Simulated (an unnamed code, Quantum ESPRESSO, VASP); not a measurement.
## MgWF₆ (P1, 8 atoms in the cell) computed with different codes at matched settings

Self-consistent single point, at a second geometry (atoms moved at random). First geometry:

```yaml
crystal:
  lattice:
    - [2.56967, 1.48360, 4.65800]
    - [-2.56967, 1.48360, 4.65800]
    - [0.00000, -2.96720, 4.65800]
  atoms:
    - { symbol: Mg, position: [0.50000, 0.50000, 0.50000] }
    - { symbol: W, position: [0.00000, 0.00000, 0.00000] }
    - { symbol: F, position: [0.24539, 0.63491, 0.86538] }
    - { symbol: F, position: [0.75461, 0.36509, 0.13462] }
    - { symbol: F, position: [0.86538, 0.24539, 0.63491] }
    - { symbol: F, position: [0.13462, 0.75461, 0.36509] }
    - { symbol: F, position: [0.63491, 0.86538, 0.24539] }
    - { symbol: F, position: [0.36509, 0.13462, 0.75461] }
```
Second geometry:
```yaml
crystal:
  lattice:
    - [2.56967, 1.48360, 4.65800]
    - [-2.56967, 1.48360, 4.65800]
    - [0.00000, -2.96720, 4.65800]
  atoms:
    - { symbol: Mg, position: [0.50726, 0.50084, 0.48960] }
    - { symbol: W, position: [0.99484, 0.00239, 0.99825] }
    - { symbol: F, position: [0.23091, 0.63611, 0.87239] }
    - { symbol: F, position: [0.75865, 0.35813, 0.13446] }
    - { symbol: F, position: [0.87311, 0.22587, 0.64541] }
    - { symbol: F, position: [0.12427, 0.76414, 0.36318] }
    - { symbol: F, position: [0.64077, 0.87799, 0.23874] }
    - { symbol: F, position: [0.37019, 0.13454, 0.75798] }
```
(The runs started spin-polarised and ended ferromagnetic, with the moment mainly on W.)

Shared settings, as the unnamed code writes them: kpoints.mp_grid.grid = 3 3 3; scf.occupations.method = fermi_dirac; scf.occupations.width = 0.01 eV. Potentials and cutoffs stand in the table.

```csv
code,model,ΔF from the first geometry (meV/atom),pressure (GPa),largest force (eV/Å),size of the net moment (μB/atom),cutoff
Quantum ESPRESSO,"PBEsol, PseudoDojo standard norm-conserving (PBESOL) pseudopotentials",17.8,2.35,2.444,0.25,85 Ry
VASP,"PBEsol, VASP's PBE PAW potentials (set 64)",25.3,-6.72,2.672,0.25,400 eV
unnamed code,"PBEsol, default PAW files made with PBE",18.6,1.97,2.464,0.25,default
```

Size of the force on each atom (eV/Å): Sizes of forces hide their directions.

| code | Mg1 | W2 | F3 | F4 | F5 | F6 | F7 | F8 |
|---|---|---|---|---|---|---|---|---|
| Quantum ESPRESSO | 0.479 | 2.444 | 0.510 | 0.626 | 1.510 | 0.320 | 1.612 | 0.563 |
| VASP | 0.480 | 2.672 | 0.760 | 0.915 | 1.878 | 0.539 | 2.010 | 0.395 |
| unnamed code | 0.481 | 2.464 | 0.540 | 0.661 | 1.540 | 0.337 | 1.661 | 0.533 |

On the unnamed code's run: spin-orbit coupling is off. With one magnetic atom in the cell only a parallel order is possible.

The spread over the programs that give each value: ΔF from the first geometry within 7.5 meV/atom; pressure within 9.07 GPa; largest force within 0.228 eV/Å; size of the net moment within 0.00 μB/atom.

The unnamed code's pressure is given at a fixed set of plane waves, as the other plane-wave codes print theirs; with its correction for the finite basis it is 2.67 GPa (the shift of 0.70 GPa shows how far the cutoff is from converged). In the pressure, VASP (by 8.68) lies more than 1 GPa from the median of the plane-wave programs. In the force vectors, VASP (by 0.349) lies more than 0.08 eV/Å from the median of the plane-wave programs.

The shared mesh is coarse (it stands for a supercell whose shortest vector is 15 Å), so the values are not converged in it.

VASP's run is marked for a possible Pulay error in its stress at this cutoff; no cutoff test was made.

The starting cell comes from a database of computed structures (which also holds hypothetical and non-ambient phases and stackings), without a prior relaxation at this level. For this run, on top of that: atoms moved at random.

Left out of this page: SIESTA (not drawn, or without a comparable value).

Keys are those of the unnamed code.
